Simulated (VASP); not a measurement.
## Nb(111), as cut: electronic structure

Aim: model Nb(111) by a slab and find how far its highest filled level lies below the vacuum.

Program: VASP 6.6.1. Level of theory: PBE; plane waves and PAW (Nb_pv). Results are calculated unless marked as measured.

**1. The starting structure**

The cell holds 11 atoms: 11 Nb. Cell: a = 4.667 Å, b = 4.667 Å, c = 27.526 Å, α = 90.0°, β = 90.0°, γ = 60.0°. Vacuum lies along c.

Coordinates:

```xyz
11
Lattice="4.6669 0.0000 0.0000 2.3335 4.0417 0.0000 0.0000 0.0000 27.5263" Properties=species:S:1:pos:R:3
Nb    4.6669    2.6944    9.0000
Nb    0.0000    0.0000    9.9526
Nb    2.3335    1.3472   10.9053
Nb    4.6669    2.6944   11.8579
Nb    0.0000    0.0000   12.8105
Nb    2.3335    1.3472   13.7631
Nb    4.6669    2.6944   14.7158
Nb    0.0000    0.0000   15.6684
Nb    2.3335    1.3472   16.6210
Nb    4.6669    2.6944   17.5737
Nb    0.0000    0.0000   18.5263
```

**2. Potential and states of the slab**

A static run writes the electrostatic potential without exchange and correlation (LVHAR), which is flat in the vacuum and gives the level to count from. The dipole correction cancels the field that unlike faces would set up across the vacuum.

INCAR reads:

```
SYSTEM = Nb
PREC = Normal
ENCUT = 300
EDIFF = 1E-06
NELM = 120
ISMEAR = -1
SIGMA = 0.1
LREAL = .FALSE.
ALGO = Fast
GGA = PE
NBANDS = 90
LORBIT = 11
LWAVE = .FALSE.
LCHARG = .TRUE.
IDIPOL = 3
LDIPOL = .TRUE.
DIPOL = 0.5 0.5 0.5
LVHAR = .TRUE.
LVACPOTAV = .TRUE.
LELF = .TRUE.
NEDOS = 1500
```

POSCAR reads:

```
Nb
1.0
    4.6669047558      0.0000000000      0.0000000000
    2.3334523779      4.0416580756      0.0000000000
    0.0000000000      0.0000000000     27.5262794416
Nb
11
Direct
    0.6666666667      0.6666666667      0.3269602788
    0.0000000000      0.0000000000      0.3615682230
    0.3333333333      0.3333333333      0.3961761673
    0.6666666667      0.6666666667      0.4307841115
    0.0000000000      0.0000000000      0.4653920558
    0.3333333333      0.3333333333      0.5000000000
    0.6666666667      0.6666666667      0.5346079442
    0.0000000000      0.0000000000      0.5692158885
    0.3333333333      0.3333333333      0.6038238327
    0.6666666667      0.6666666667      0.6384317770
    0.0000000000      0.0000000000      0.6730397212
```

KPOINTS reads:

```
Automatic mesh
0
Gamma
12 12 1
0 0 0
```

KPOINTS_OPT reads:

```
Line mode
14
Line-mode
Reciprocal
  0.00000000   0.00000000   0.00000000 GAMMA
  0.00000000  -0.50000000   0.00000000 M

  0.00000000  -0.50000000   0.00000000 M
  0.33333333  -0.33333333   0.00000000 K

  0.33333333  -0.33333333   0.00000000 K
  0.00000000   0.00000000   0.00000000 GAMMA
```

The projector-augmented-wave data sets are Nb_pv (PBE family, release 64).

Launch:

```
> mpirun -np 4 vasp_std
```

The log of the run:

```text
[banner, memory and clock lines left out]
running    4 mpi-ranks, on    1 nodes
 distrk:  each k-point on    4 cores,    1 groups
 distr:  one band on    1 cores,    4 groups

 POSCAR found type information on POSCAR Nb
 POSCAR found :  1 types and      11 ions
 LDA part: xc-table for (Slater+PW92), standard interpolation
|                                                                             |
|           W    W    AA    RRRRR   N    N  II  N    N   GGGG   !!!           |
|           W    W   A  A   R    R  NN   N  II  NN   N  G    G  !!!           |
|           W    W  A    A  R    R  N N  N  II  N N  N  G       !!!           |
|           W WW W  AAAAAA  RRRRR   N  N N  II  N  N N  G  GGG   !            |
|           WW  WW  A    A  R   R   N   NN  II  N   NN  G    G                |
|           W    W  A    A  R    R  N    N  II  N    N   GGGG   !!!           |
|                                                                             |
|     The number of bands has been changed from the values supplied in        |
|     The orbitals not found in the WAVECAR file will be initialized with     |
|     random numbers, which is usually adequate. For correlated               |
|     calculations, however, you should redo the groundstate calculation.     |
|     I found NBANDS = 90. Now, NBANDS = 92.                                  |
|                                                                             |

 POSCAR, INCAR and KPOINTS ok, starting setup
 FFT: planning ... GRIDC
 FFT: planning ... GRID_SOFT
 FFT: planning ... GRID
 WAVECAR not read
 entering main loop
       N       E                     dE             d eps       ncg     rms          rms(c)
DAV:   1     0.107608951346E+04    0.10761E+04   -0.49466E+04  4360   0.816E+02
DAV:   2    -0.471721183153E+02   -0.11233E+04   -0.10701E+04  3772   0.477E+02
DAV:   3    -0.114008874631E+03   -0.66837E+02   -0.61962E+02  5024   0.104E+02
DAV:   4    -0.118019968931E+03   -0.40111E+01   -0.38887E+01  5240   0.280E+01
DAV:   5    -0.118179014678E+03   -0.15905E+00   -0.15744E+00  5576   0.561E+00    0.559E+01
RMM:   6    -0.160969860133E+03   -0.42791E+02   -0.90395E+01  5421   0.251E+01    0.361E+01
RMM:   7    -0.169320189015E+03   -0.83503E+01   -0.64845E+01  5426   0.274E+01    0.338E+01
RMM:   8    -0.115746400736E+03    0.53574E+02   -0.20323E+01  4663   0.209E+01    0.227E+01
RMM:   9    -0.107506450543E+03    0.82400E+01   -0.21852E+00  4179   0.852E+00    0.137E+01
RMM:  10    -0.106040147561E+03    0.14663E+01   -0.17559E+00  5319   0.347E+00    0.936E+00
RMM:  11    -0.106143077358E+03   -0.10293E+00   -0.28862E-01  5734   0.160E+00    0.102E+01
RMM:  12    -0.105650760769E+03    0.49232E+00   -0.23760E-01  5451   0.135E+00    0.913E+00
RMM:  13    -0.105099193699E+03    0.55157E+00   -0.66224E-01  5543   0.282E+00    0.568E+00
RMM:  14    -0.105038181495E+03    0.61012E-01   -0.25974E-01  5479   0.154E+00    0.414E+00
RMM:  15    -0.105042073719E+03   -0.38922E-02   -0.45907E-02  5657   0.699E-01    0.318E+00
RMM:  16    -0.105049178399E+03   -0.71047E-02   -0.21408E-02  5258   0.528E-01    0.226E+00
RMM:  17    -0.105039727651E+03    0.94507E-02   -0.12366E-02  5452   0.347E-01    0.117E+00
RMM:  18    -0.105027470032E+03    0.12258E-01   -0.13754E-02  5392   0.391E-01    0.648E-01
RMM:  19    -0.105025269548E+03    0.22005E-02   -0.59401E-03  5568   0.243E-01    0.230E-01
RMM:  20    -0.105025140236E+03    0.12931E-03   -0.23759E-03  5683   0.143E-01    0.168E-01
RMM:  21    -0.105025154788E+03   -0.14553E-04   -0.49809E-03  5456   0.235E-01    0.162E-01
RMM:  22    -0.105025326770E+03   -0.17198E-03   -0.75243E-04  5231   0.111E-01    0.432E-02
RMM:  23    -0.105025856485E+03   -0.52971E-03   -0.56899E-04  5870   0.600E-02    0.920E-02
RMM:  24    -0.105025767893E+03    0.88592E-04   -0.21228E-04  5079   0.517E-02    0.309E-02
RMM:  25    -0.105025855984E+03   -0.88092E-04   -0.20641E-04  5186   0.430E-02    0.232E-02
RMM:  26    -0.105025884203E+03   -0.28219E-04   -0.28842E-05  4828   0.150E-02    0.138E-02
RMM:  27    -0.105025901613E+03   -0.17410E-04   -0.12329E-05  4283   0.773E-03    0.902E-03
RMM:  28    -0.105025920006E+03   -0.18393E-04   -0.84469E-06  4201   0.715E-03    0.454E-03
RMM:  29    -0.105025924382E+03   -0.43763E-05   -0.44137E-06  3932   0.548E-03    0.131E-03
RMM:  30    -0.105025931148E+03   -0.67661E-05   -0.22231E-06  3686   0.514E-03    0.219E-03
RMM:  31    -0.105025939207E+03   -0.80587E-05   -0.15203E-06  3600   0.397E-03    0.294E-03
RMM:  32    -0.105025944049E+03   -0.48417E-05   -0.76180E-07  3484   0.340E-03    0.992E-04
RMM:  33    -0.105025945359E+03   -0.13105E-05   -0.28876E-07  3371   0.219E-03    0.810E-04
RMM:  34    -0.105025947977E+03   -0.26176E-05   -0.17862E-07  2840   0.162E-03    0.975E-04
RMM:  35    -0.105025950042E+03   -0.20655E-05   -0.16051E-07  2991   0.145E-03    0.317E-04
RMM:  36    -0.105025950352E+03   -0.31010E-06   -0.90729E-08  2723   0.144E-03
|                                                                             |
|           W    W    AA    RRRRR   N    N  II  N    N   GGGG   !!!           |
|           W    W   A  A   R    R  NN   N  II  NN   N  G    G  !!!           |
|           W    W  A    A  R    R  N N  N  II  N N  N  G       !!!           |
|           W WW W  AAAAAA  RRRRR   N  N N  II  N  N N  G  GGG   !            |
|           WW  WW  A    A  R   R   N   NN  II  N   NN  G    G                |
|           W    W  A    A  R    R  N    N  II  N    N   GGGG   !!!           |
|                                                                             |
|     Did not find any points to average over, which means that no vacuum     |
|     field-free region was found. Please increase the size of  your cell     |
|     in the dimension of the dipole correction to obtain accurate            |
|     workfunction values.                                                    |
|                                                                             |

   1 F= -.10502595E+03 E0= -.10476514E+03  d E =-.521613E+00
 Start KPOINTS_OPT (optional k-point list driver)
k-point batch [1-19\42]
       N       E                     dE             ncg
DAV:   1    -0.188702767403E+05   -0.45207E+05     4384
DAV:   2    -0.388456002985E+05   -0.19975E+05     3696
DAV:   3    -0.401938660769E+05   -0.13483E+04     5224
DAV:   4    -0.402849941999E+05   -0.91128E+02     5088
DAV:   5    -0.402891732725E+05   -0.41791E+01     5808
DAV:   6    -0.402893346567E+05   -0.16138E+00     5400
DAV:   7    -0.402893426220E+05   -0.79654E-02     5848
DAV:   8    -0.402893429473E+05   -0.32530E-03     4744
DAV:   9    -0.402893429713E+05   -0.24006E-04     4736
DAV:  10    -0.402893429728E+05   -0.14750E-05     3544
DAV:  11    -0.402893429730E+05   -0.18234E-06     3344
k-point batch [20-38\42]
       N       E                     dE             ncg
DAV:   1    -0.194046496749E+05   -0.59266E+05     4400
DAV:   2    -0.388407651499E+05   -0.19436E+05     3748
DAV:   3    -0.401030966005E+05   -0.12623E+04     5288
DAV:   4    -0.401828188839E+05   -0.79722E+02     5192
DAV:   5    -0.401862453624E+05   -0.34265E+01     5808
DAV:   6    -0.401863710040E+05   -0.12564E+00     5344
DAV:   7    -0.401863784582E+05   -0.74542E-02     5824
DAV:   8    -0.401863788344E+05   -0.37620E-03     4640
DAV:   9    -0.401863788633E+05   -0.28957E-04     4696
DAV:  10    -0.401863788654E+05   -0.20075E-05     3608
DAV:  11    -0.401863788656E+05   -0.20718E-06     3176
k-point batch [39-42\42]
       N       E                     dE             ncg
DAV:   1     0.263201031548E+05   -0.40501E+04      936
DAV:   2     0.218064440465E+05   -0.45137E+04      776
DAV:   3     0.214962843561E+05   -0.31016E+03     1072
DAV:   4     0.214744853422E+05   -0.21799E+02     1032
DAV:   5     0.214733206174E+05   -0.11647E+01     1224
DAV:   6     0.214732851344E+05   -0.35483E-01     1112
DAV:   7     0.214732832406E+05   -0.18937E-02     1232
DAV:   8     0.214732831423E+05   -0.98299E-04      992
DAV:   9     0.214732831338E+05   -0.85747E-05     1008
DAV:  10     0.214732831333E+05   -0.48856E-06      752
```

Wall time 7.7 min (4 MPI ranks of AMD EPYC 7R43, shared host); peak memory 0.82 GiB.

Lines that name or quote the potential files are left out of all logs, and their timing lines are given in words.

From OUTCAR (step 2):

```text
ion  position               nearest neighbor table
   1  0.667  0.667  0.327-   4 2.86   2 2.86   2 2.86   2 2.86   3 3.30   3 3.30   3 3.30
   2  0.000  0.000  0.362-   1 2.86   1 2.86   1 2.86   3 2.86   3 2.86   3 2.86   5 2.86   4 3.30
                             4 3.30   4 3.30
   3  0.333  0.333  0.396-   6 2.86   4 2.86   4 2.86   4 2.86   2 2.86   2 2.86   2 2.86   1 3.30
                             5 3.30   1 3.30   5 3.30   5 3.30   1 3.30
   4  0.667  0.667  0.431-   7 2.86   1 2.86   3 2.86   3 2.86   3 2.86   5 2.86   5 2.86   5 2.86
                             6 3.30   2 3.30   6 3.30   2 3.30   2 3.30   6 3.30
   5  0.000  0.000  0.465-   8 2.86   6 2.86   6 2.86   6 2.86   4 2.86   4 2.86   4 2.86   2 2.86
                             7 3.30   7 3.30   7 3.30   3 3.30   3 3.30   3 3.30
   6  0.333  0.333  0.500-   3 2.86   9 2.86   7 2.86   5 2.86   7 2.86   5 2.86   5 2.86   7 2.86
                             4 3.30   8 3.30   4 3.30   8 3.30   8 3.30   4 3.30
   7  0.667  0.667  0.535-   4 2.86   6 2.86   6 2.86   6 2.86   8 2.86   8 2.86   8 2.86  10 2.86
                             5 3.30   5 3.30   5 3.30   9 3.30   9 3.30   9 3.30
   8  0.000  0.000  0.569-   5 2.86  11 2.86   9 2.86   9 2.86   9 2.86   7 2.86   7 2.86   7 2.86
                             6 3.30  10 3.30   6 3.30  10 3.30   6 3.30  10 3.30
   9  0.333  0.333  0.604-   6 2.86   8 2.86   8 2.86   8 2.86  10 2.86  10 2.86  10 2.86  11 3.30
                             7 3.30   7 3.30  11 3.30  11 3.30   7 3.30
  10  0.667  0.667  0.638-  11 2.86  11 2.86  11 2.86   9 2.86   9 2.86   9 2.86   7 2.86   8 3.30
                             8 3.30   8 3.30
  11  0.000  0.000  0.673-   8 2.86  10 2.86  10 2.86  10 2.86   9 3.30   9 3.30   9 3.30

  LATTYP: Found a hexagonal cell.
 ALAT       =     4.6669047558
 C/A-ratio  =     5.8981875315

 Subroutine GETGRP returns: Found 12 space group operations
 (whereof  6 operations were pure point group operations)

The static configuration has the point symmetry C_3v.
 The point group associated with its full space group is D_3d.

 Found     19 irreducible k-points:

   k-points           NKPTS =     19   k-points in BZ     NKDIM =     19   number of bands    NBANDS=     92

   dimension x,y,z NGX =    20 NGY =   20 NGZ =  120
   dimension x,y,z NGXF=    40 NGYF=   40 NGZF=  240

   ENCUT  =  300.0 eV  22.05 Ry    4.70 a.u.   6.59  6.59 38.87*2*pi/ulx,y,z

   NELECT =     121.0000    total number of electrons

 k-points in reciprocal lattice and weights: Automatic mesh
   0.00000000  0.00000000  0.00000000       0.007
   0.08333333  0.00000000  0.00000000       0.042
   0.16666667  0.00000000  0.00000000       0.042
   0.25000000  0.00000000  0.00000000       0.042
   0.33333333  0.00000000  0.00000000       0.042
   0.41666667  0.00000000  0.00000000       0.042
   0.50000000  0.00000000  0.00000000       0.021
   0.16666667  0.08333333  0.00000000       0.042
   0.25000000  0.08333333  0.00000000       0.083
[...]
-0.41666667  0.25000000  0.00000000       0.083
  -0.33333333  0.33333333  0.00000000       0.014

 dipolmoment           0.000000      0.000000     -0.000004 electrons x Angstroem

 average (electrostatic) potential at core
       1 -40.8033       2 -40.2016       3 -40.4213       4 -40.1755       5 -40.1185
       6 -40.1725       7 -40.1185       8 -40.1755       9 -40.4213      10 -40.2017
      11 -40.8033

 E-fermi :  -0.1184

 k-point     1 :       0.0000    0.0000    0.0000
  band No.  band energies     occupation
    ...
     58      -0.6955      1.99379
     59      -0.5271      1.96699
     60      -0.5271      1.96699
     61      -0.4055      1.89286
     62      -0.4055      1.89286
     63       0.0012      0.46444
     64       0.0012      0.46443
     65       0.0538      0.30329
     66       0.0848      0.23184
     67       0.9442      0.00005
    ...

 k-point     2 :       0.0833    0.0000    0.0000
  band No.  band energies     occupation
    ...
     58      -0.6448      1.98970
     59      -0.4565      1.93423
     60      -0.4510      1.93064
     61      -0.3275      1.78021
     62      -0.3273      1.77973
     63      -0.0021      0.47646
     64       0.0265      0.38055
     65       0.1059      0.19198
     66       0.1807      0.09573
     67       0.9542      0.00004
    ...

 k-point     3 :       0.1667    0.0000    0.0000
  band No.  band energies     occupation
    ...
     58      -0.3746      1.85675
     59      -0.3519      1.82348
     60      -0.3190      1.76293
     61      -0.1612      1.21096
     62      -0.0487      0.66533
     63       0.0090      0.43739
     64       0.0998      0.20280
     65       0.2243      0.06293
     66       0.4827      0.00489
     67       1.0314      0.00002
    ...

  Total       -6.3457073     -6.3457073     -6.3045667      0.0000000      0.0000000     -0.0000000
  in kB      -19.5818895    -19.5818895    -19.4549360      0.0000000      0.0000000     -0.0000000
  external PRESSURE =     -19.5395716 kB  Pullay stress =       0.0000000 kB

  energy-cutoff  :      300.00
  volume of cell :      519.20
      direct lattice vectors                 reciprocal lattice vectors
     4.666904756  0.000000000  0.000000000     0.214274782 -0.123711603  0.000000000
     2.333452378  4.041658076  0.000000000     0.000000000  0.247423206  0.000000000
     0.000000000  0.000000000 27.526279442     0.000000000  0.000000000  0.036328920

 POSITION                                       TOTAL-FORCE (eV/Angst)
 -----------------------------------------------------------------------------------
      4.66690      2.69444      9.00000        -0.000000      0.000000      1.516609
      0.00000      0.00000      9.95263        -0.000000      0.000000      0.054011
      2.33345      1.34722     10.90526         0.000000      0.000000     -1.149396
      4.66690      2.69444     11.85788         0.000000     -0.000000     -0.547237
      0.00000      0.00000     12.81051         0.000000      0.000000     -0.451685
      2.33345      1.34722     13.76314        -0.000000      0.000000     -0.000000
      4.66690      2.69444     14.71577        -0.000000     -0.000000      0.451685
      0.00000      0.00000     15.66840        -0.000000      0.000000      0.547237
      2.33345      1.34722     16.62102        -0.000000     -0.000000      1.149396
      4.66690      2.69444     17.57365         0.000000     -0.000000     -0.054011
      0.00000      0.00000     18.52628         0.000000      0.000000     -1.516609
 -----------------------------------------------------------------------------------
    total drift:                               -0.000001     -0.000001     -0.000776

  FREE ENERGIE OF THE ION-ELECTRON SYSTEM (eV)
  ---------------------------------------------------
  free  energy   TOTEN  =      -105.0259503524 eV

  energy  without entropy=     -104.5043369223  energy(sigma->0) =     -104.76514364

 vacuum level on the upper side and lower side of the slab         3.298         3.298

 total charge
# of ion       s       p       d       tot
------------------------------------------
    1        0.387   6.090   3.029   9.507
    2        0.431   6.212   3.133   9.776
    3        0.412   6.284   3.034   9.730
    4        0.420   6.315   3.102   9.836
    5        0.426   6.302   3.128   9.855
    6        0.432   6.313   3.102   9.847
    7        0.426   6.302   3.128   9.855
    8        0.420   6.315   3.102   9.836
    9        0.412   6.284   3.034   9.730
   10        0.431   6.212   3.133   9.776
   11        0.387   6.090   3.029   9.507
--------------------------------------------------
tot          4.584  68.719  33.952 107.255

[... 3 further parts left out ...]
```

This run has no spin polarisation. Its electron count is odd, so without a moment it is a metal by construction.

Numbers from this step:

```
electronic cycles                               : 36
electrons                                       : 121
free energy (TOTEN)                             : -105.0260 eV
energy at zero smearing                         : -104.7651 eV
Fermi energy                                    : -0.1184 eV
labelled metallic, from the levels on this mesh : yes
DOS at the Fermi level                          : 16.00 states/eV/cell
dipole moment                                   : 0, 0, -4.00e-6 e·Å
vacuum levels                                   : 3.298, 3.298 eV
work functions of the upper and lower face      : 3.416, 3.416 eV
```

The electronic bands at the labelled points (eV, zero at the Fermi level; # counts the bands kept):

```csv
point,#25,#26,#27,#28,#29,#30,#31,#32
Γ,-0.58,-0.41,-0.41,-0.29,-0.29,0.12,0.12,0.17
0.46 of the way,-0.23,-0.21,-0.05,0.15,0.18,0.32,0.38,0.50
M,-0.44,-0.39,-0.33,0.12,0.14,0.20,0.68,0.77
0.54 of the way,-0.44,-0.33,-0.25,-0.05,0.04,0.44,0.60,0.64
K,-0.31,-0.27,-0.27,0.07,0.07,0.08,0.08,0.51
0.46 of the way,-0.17,-0.16,-0.09,0.05,0.14,0.21,0.81,0.83
Γ,-0.58,-0.41,-0.41,-0.29,-0.29,0.12,0.12,0.17
```

The density of states has structure finer than the step of the table below, so its rows give means over 0.5 eV, whole bins alone (the curve runs from -12.0 to 6.92 eV). Peaks (eV: height): total -2.57: 15.2, -1.50: 19.8, -0.33: 20.2, 3.83: 20.0; Nb s -3.26: 2.21, -2.62: 1.82; Nb p -2.54: 0.907, -0.30: 1.72, 2.04: 1.03; Nb d -1.48: 14.3, -0.33: 13.9, 3.83: 17.3.

Density of states against energy, zero at the Fermi level; means over each step; values in states/eV/cell:

```csv
energy (eV),total,Nb s,Nb p,Nb d
-6.5,1.4e-4,6.1e-5,0,0
-6.0,0.0220,0.0130,2.3e-4,0
-5.5,0.371,0.218,0.00978,0.00112
-5.0,0.641,0.358,0.0307,0.00805
-4.5,1.21,0.620,0.0803,0.0426
-4.0,1.85,0.810,0.147,0.230
-3.5,6.51,1.59,0.347,2.67
-3.0,10.5,1.77,0.563,5.33
-2.5,14.0,1.65,0.841,7.84
-2.0,11.8,0.917,0.693,7.23
-1.5,18.3,0.311,0.962,13.1
-1.0,16.1,0.265,0.980,11.6
-0.5,19.1,0.396,1.51,13.2
0.0,16.1,0.304,1.48,11.0
0.5,10.7,0.210,1.16,6.48
1.0,9.08,0.191,0.840,5.74
1.5,10.2,0.195,0.679,6.74
2.0,14.7,0.236,0.942,10.3
2.5,15.6,0.173,0.740,12.1
3.0,15.1,0.129,0.518,12.4
3.5,17.8,0.174,0.345,14.9
4.0,17.1,0.230,0.421,14.5
4.5,7.43,0.147,0.370,5.89
5.0,1.54,0.0341,0.0830,1.21
5.5,0.0375,4.6e-4,0.00167,0.0307
6.0,6.6e-5,0,0,0
```

(Part 1 of 2 ends here.)

[Lines on the potential files, build, host, timing and source positions are cut from VASP's logs without a mark.]

[Logs are printed without paths, hosts, clocks, repeated set-up lines and the standing remarks that a program may print on its own settings, such as how far it seeks lower states.]

[Hosts, paths, dates, database ids (printed as entryN), source tags and the programs' standing remarks are cut or masked in the printed files.]

[In band tables of VASP the shares of atoms and orbitals are scaled to a sum of 1 inside the atoms' spheres.]

[Runs that stopped without an error message from VASP are left out.]
